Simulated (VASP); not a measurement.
All values below come from r2SCAN meta-GGA, VASP's PBE PAW potentials (set 64) (plane waves; VASP).

Gaps are without spin-orbit coupling.

### Question
Order these relaxed crystals by band gap, smallest first: CsCl, Pm-3m (221); CaPbF6, Fm-3m (225); AlGaN2, P-4m2 (115); Sc4C3, I-43d (220).

### Answer
Sc4C3, I-43d (220) (0.58 eV), AlGaN2, P-4m2 (115) (3.37 eV), CaPbF6, Fm-3m (225) (4.41 eV), CsCl, Pm-3m (221) (5.91 eV)
